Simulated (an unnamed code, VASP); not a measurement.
# GeS (puckered GeS, 1 layer): VASP beside the unnamed code, part 2 of 2

One calculation is typed for both programs; each brings its own data sets. How far apart do they land? The structure shown is the start of the unnamed-code relaxation below; VASP solves that cell, so the two are compared at the walk's first step.

VASP 6.6.1 and the unnamed code.

So far: The structure; the unnamed code: relaxation, PBE.

## 3. VASP: single point, PBE, start cell

Level of this step: PBE; plane waves and PAW (Ge_d, S) (VASP).

The same cell, functional, mesh and smearing now go to VASP, with its own data sets.

Lines of VASP's logs that name or quote its potential files are left out.

File INCAR:

```
SYSTEM = GeS
PREC = Accurate
ENCUT = 410
EDIFF = 1E-06
NELM = 120
ISMEAR = -1
SIGMA = 0.05
LREAL = .FALSE.
ALGO = Normal
GGA = PE
NBANDS = 26
LORBIT = 11
LWAVE = .FALSE.
LCHARG = .FALSE.
ISIF = 2
LDIPOL = .TRUE.
IDIPOL = 3
DIPOL = 0.5 0.5 0.5
LVHAR = .TRUE.
LASPH = .TRUE.
GGA_COMPAT = .FALSE.
EFERMI = MIDGAP
NELMDL = -8
```

File POSCAR:

```
GeS
1.0
    4.4700000000      0.0000000000      0.0000000000
    0.0000000000      3.6700000000      0.0000000000
    0.0000000000      0.0000000000     19.4400000000
Ge S
2 2
Direct
    0.0600000000      0.0000000000      0.4372427984
    0.5600000000      0.5000000000      0.5627572016
    0.4400000000      0.5000000000      0.4423868313
    0.9400000000      0.0000000000      0.5576131687
```

File KPOINTS:

```
Automatic mesh
0
Gamma
8 8 1
0 0 0
```

Potentials, in the order of the species: Ge_d and S (PBE family, release 64).

Started as:

```
$ mpirun -np 1 vasp_std
```

Numbers of over 12 decimals in the logs are rounded to 6 here.

Log:

```text
[banner, memory and clock lines left out]
running    1 mpi-ranks, on    1 nodes
 distrk:  each k-point on    1 cores,    1 groups
 distr:  one band on    1 cores,    1 groups

 POSCAR found type information on POSCAR GeS
 POSCAR found :  2 types and       4 ions
 LDA part: xc-table for (Slater+PW92), standard interpolation
 POSCAR, INCAR and KPOINTS ok, starting setup
 FFT: planning ... GRIDC
 FFT: planning ... GRID_SOFT
 FFT: planning ... GRID
 WAVECAR not read
 entering main loop
       N       E                     dE             d eps       ncg     rms          rms(c)
DAV:   1     0.290983836304E+03    0.29098E+03   -0.17143E+04  1512   0.157E+03
DAV:   2     0.275401029923E+02   -0.26344E+03   -0.25750E+03  1570   0.334E+02
DAV:   3    -0.169744800089E+02   -0.44515E+02   -0.44239E+02  1950   0.143E+02
DAV:   4    -0.186208993055E+02   -0.16464E+01   -0.16400E+01  1532   0.340E+01
DAV:   5    -0.186915500038E+02   -0.70651E-01   -0.70595E-01  2008   0.672E+00
DAV:   6    -0.186931604659E+02   -0.16105E-02   -0.16103E-02  1970   0.816E-01
DAV:   7    -0.186932012444E+02   -0.40779E-04   -0.40778E-04  2044   0.121E-01
DAV:   8    -0.186932033793E+02   -0.21348E-05   -0.21348E-05  1996   0.255E-02    0.857E+00
DAV:   9    -0.181995993906E+02    0.49360E+00   -0.14619E+00  1748   0.643E+00    0.586E+00
DAV:  10    -0.181886774443E+02    0.10922E-01   -0.34483E-01  1854   0.281E+00    0.133E+00
DAV:  11    -0.181794969096E+02    0.91805E-02   -0.52772E-02  1732   0.156E+00    0.311E-01
DAV:  12    -0.181774586471E+02    0.20383E-02   -0.62261E-03  1594   0.580E-01    0.143E-01
DAV:  13    -0.181771304416E+02    0.32821E-03   -0.62109E-04  1792   0.139E-01    0.679E-02
DAV:  14    -0.181765717679E+02    0.55867E-03   -0.77932E-04  1602   0.114E-01    0.351E-02
[...]
DAV:  18    -0.181773351643E+02   -0.15285E-03   -0.14919E-05  1310   0.143E-02    0.397E-03
DAV:  19    -0.181773789250E+02   -0.43761E-04   -0.47554E-06  1308   0.745E-03    0.321E-03
DAV:  20    -0.181774252190E+02   -0.46294E-04   -0.43075E-06  1210   0.715E-03    0.261E-03
DAV:  21    -0.181774426700E+02   -0.17451E-04   -0.49068E-07  1162   0.298E-03    0.205E-03
DAV:  22    -0.181774685251E+02   -0.25855E-04   -0.15802E-06  1252   0.337E-03    0.998E-04
DAV:  23    -0.181774770792E+02   -0.85541E-05   -0.30500E-07  1190   0.235E-03    0.736E-04
DAV:  24    -0.181774801287E+02   -0.30495E-05   -0.11387E-07  1140   0.127E-03    0.327E-04
DAV:  25    -0.181774810115E+02   -0.88282E-06   -0.33527E-08  1028   0.979E-04
   1 F= -.18177481E+02 E0= -.18177481E+02  d E =-.231306E-07
```

Hardware: 1 MPI rank of AMD EPYC 9R45 (Zen 5), shared host.

OUTCAR, selected parts (step 3):

```text
ion  position               nearest neighbor table
   1  0.060  0.000  0.437-   4 2.40   3 2.50   3 2.50
   2  0.560  0.500  0.563-   3 2.40   4 2.50   4 2.50
   3  0.440  0.500  0.442-   2 2.40   1 2.50   1 2.50
   4  0.940  0.000  0.558-   1 2.40   2 2.50   2 2.50

  LATTYP: Found a simple orthorhombic cell.
 ALAT       =     3.6700000000
 B/A-ratio  =     1.2179836512
 C/A-ratio  =     5.2970027248

 Subroutine GETGRP returns: Found  4 space group operations
 (whereof  2 operations were pure point group operations)

The static configuration has the point symmetry C_1h.
 The point group associated with its full space group is C_2v.

 Found     25 irreducible k-points:

   k-points           NKPTS =     25   k-points in BZ     NKDIM =     25   number of bands    NBANDS=     26

   dimension x,y,z NGX =    30 NGY =   24 NGZ =  128
   dimension x,y,z NGXF=    60 NGYF=   48 NGZF=  256

   ENCUT  =  410.0 eV  30.13 Ry    5.49 a.u.   7.38  6.06 32.10*2*pi/ulx,y,z

   NELECT =      40.0000    total number of electrons

 k-points in reciprocal lattice and weights: Automatic mesh
   0.00000000  0.00000000  0.00000000       0.016
   0.12500000  0.00000000  0.00000000       0.031
   0.25000000  0.00000000  0.00000000       0.031
   0.37500000  0.00000000  0.00000000       0.031
   0.50000000  0.00000000  0.00000000       0.016
   0.00000000  0.12500000  0.00000000       0.031
   0.12500000  0.12500000  0.00000000       0.062
   0.25000000  0.12500000  0.00000000       0.062
   0.37500000  0.12500000  0.00000000       0.062
[...]
0.37500000  0.50000000  0.00000000       0.031
   0.50000000  0.50000000  0.00000000       0.016

 dipolmoment           0.000000      0.000000      0.000000 electrons x Angstroem

 average (electrostatic) potential at core
       1 -81.3668       2 -81.3668       3 -93.7460       4 -93.7460

 E-fermi :  -1.7349

 k-point     1 :       0.0000    0.0000    0.0000
  band No.  band energies     occupation
    ...
     16      -6.0577      2.00000
     17      -5.2853      2.00000
     18      -4.1268      2.00000
     19      -3.9477      2.00000
     20      -2.7886      2.00000
     21      -0.5336      0.00000
     22       0.5157      0.00000
     23       1.1247      0.00000
     24       1.8575      0.00000
     25       2.0084      0.00000
    ...

 k-point     2 :       0.1250    0.0000    0.0000
  band No.  band energies     occupation
    ...
     16      -5.7739      2.00000
     17      -5.2154      2.00000
     18      -3.9546      2.00000
     19      -3.7821      2.00000
     20      -2.9592      2.00000
     21      -0.4033      0.00000
     22       0.5880      0.00000
     23       0.7806      0.00000
     24       1.6340      0.00000
     25       2.1082      0.00000
    ...

 k-point     3 :       0.2500    0.0000    0.0000
  band No.  band energies     occupation
    ...
     16      -5.1449      2.00000
     17      -5.0167      2.00000
     18      -4.0020      2.00000
     19      -3.3306      2.00000
     20      -3.0357      2.00000
     21      -0.0553      0.00000
     22       0.0250      0.00000
     23       0.6643      0.00000
     24       1.2271      0.00000
     25       2.2995      0.00000
    ...

  Total       -0.7728193     -0.3013975      0.0713128      0.0000000      0.0000000      0.0000000
  in kB       -3.8825647     -1.5141898      0.3582682      0.0000000      0.0000000      0.0000000
  external PRESSURE =      -1.6794954 kB  Pullay stress =       0.0000000 kB

  energy-cutoff  :      410.00
  volume of cell :      318.91
      direct lattice vectors                 reciprocal lattice vectors
     4.470000000  0.000000000  0.000000000     0.223713647  0.000000000  0.000000000
     0.000000000  3.670000000  0.000000000     0.000000000  0.272479564  0.000000000
     0.000000000  0.000000000 19.440000000     0.000000000  0.000000000  0.051440329

 POSITION                                       TOTAL-FORCE (eV/Angst)
 -----------------------------------------------------------------------------------
      0.26820      0.00000      8.50000         0.150538      0.000000     -0.102181
      2.50320      1.83500     10.94000         0.150538      0.000000      0.102181
      1.96680      1.83500      8.60000        -0.150538      0.000000      0.020514
      4.20180      0.00000     10.84000        -0.150538      0.000000     -0.020514
 -----------------------------------------------------------------------------------
    total drift:                                0.001693     -0.000000     -0.000029

  FREE ENERGIE OF THE ION-ELECTRON SYSTEM (eV)
  ---------------------------------------------------
  free  energy   TOTEN  =       -18.1774810115 eV

  energy  without entropy=      -18.1774809884  energy(sigma->0) =      -18.17748100

 vacuum level on the upper side and lower side of the slab         2.528         2.528

 total charge
# of ion       s       p       d       tot
------------------------------------------
    1        1.319   0.789  10.029  12.136
    2        1.319   0.789  10.029  12.136
    3        1.354   2.332   0.000   3.686
    4        1.354   2.332   0.000   3.686
--------------------------------------------------
tot          5.346   6.241  20.057  31.644

[... 3 further parts left out ...]
```

## 4. Differences

Known differences besides the potentials themselves: the cutoff is 420 eV in the unnamed code and 410 eV in VASP. Total energies have different zeros and are not compared.

Forces (eV/Å; atoms numbered as in POSCAR):

```tsv
atom	unnamed code x, y, z	VASP x, y, z
Ge1	0.157, 0.000, -0.108	0.151, 0.000, -0.102
Ge2	0.157, 0.000, 0.108	0.151, 0.000, 0.102
S3	-0.157, 0.000, 0.020	-0.151, 0.000, 0.021
S4	-0.157, 0.000, -0.020	-0.151, 0.000, -0.021
```

The forces differ by 4.5 meV/Å r.m.s., which is 4.7 % of the r.m.s. force of 0.097 eV/Å (both taken over all components). Where the cell holds vacuum, a pressure given here is an average over it and none of the material.

## 5. Summary of results

| Property | Result |
| --- | --- |
| r.m.s. force difference (single point, PBE, start cell) | 4.5 meV/Å |

The r.m.s. force difference is 4.5 meV/Å (single point, PBE, start cell), within the 12 meV/Å picked in this series as the mark of a large difference. How closely two codes agree says nothing of how well the functional describes the real material.

[Lines on the potential files, build, host, timing and source positions are cut from VASP's logs without a mark.]

[Logs are printed without paths, hosts, clocks, repeated set-up lines and the standing remarks that a program may print on its own settings, such as how far it seeks lower states.]

[Hosts, paths, dates, database ids (printed as entryN), source tags and the programs' standing remarks are cut or masked in the printed files.]

[VASP runs that did not converge can be left out without a line of their own.]
